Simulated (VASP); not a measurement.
An input for the unnamed code (written as the equivalent of a VASP run, and not itself run):

Unnamed-code input:
```yaml
crystal:
  lattice:
    - [0.0000000, 2.2083160, 2.1601020]
    - [2.1499690, 0.0000000, 2.1601020]
    - [2.1499690, 2.2083160, 0.0000000]
  atoms:
    - { symbol: Nb, position: [0.0000000, 0.0000000, 0.0000000] }
    - { symbol: N, position: [0.4877560, 0.5122440, 0.5122440] }
kpoints:
  mp_grid: { grid: [13, 13, 13] }
hamiltonian:
  xc: pbe
  pseudopotentials: { kind: paw }
scf:
  occupations: { method: methfessel_paxton, width: 0.1 }
  max_iter: 100
output: { forces: true, stress: true, eigenvalues: true }
```

Translate this input to VASP (INCAR, KPOINTS, POSCAR, choice of POTCAR).

Several could match; the one computed here: 
File KPOINTS:
```
kpoints
0
gamma
  13 13 13
```

**INCAR**
```
! general
SYSTEM   =  NbN
PREC     =  Accurate
ENCUT    =  520
LREAL    =  F
LASPH    =  T

! electronic loop
EDIFF    =  1E-6   ! SCF stop (eV)
NELM     =  100   ! most electronic steps
ALGO     =  Normal   ! blocked Davidson
LMAXMIX  =  4   ! l cut-off of mixed one-centre charges

! smearing
ISMEAR   =  1
SIGMA    =  0.1   ! width (eV)

! functional
GGA      =  PE

! ions
ISIF     =  2   ! forces and stress, cell fixed

! output
LWAVE    =  F
LCHARG   =  F
```

### POSCAR
```
NbN
1
    0.0000000000     2.2083160000     2.1601020000
    2.1499690000     0.0000000000     2.1601020000
    2.1499690000     2.2083160000     0.0000000000
Nb N
1 1
Direct
  0.0000000000   0.0000000000   0.0000000000
  0.4877560000   0.5122440000   0.5122440000
```

POTCAR, in this order: Nb_sv N (PBE.64 set). Program: vasp_std.

What does not carry over: each code has its own PAW files, so the cut-off isn't converted (ENCUT is set for VASP's; basis.ecutwfc is left out, and the unnamed code then takes the one that its files recommend); the unnamed code stops its SCF on the density residual and VASP on the energy change (EDIFF).

The compound is NbN in the rock salt structure, the cubic δ form, which competes with hexagonal ones. The cell was not relaxed at this level, atoms are displaced from their ideal sites.
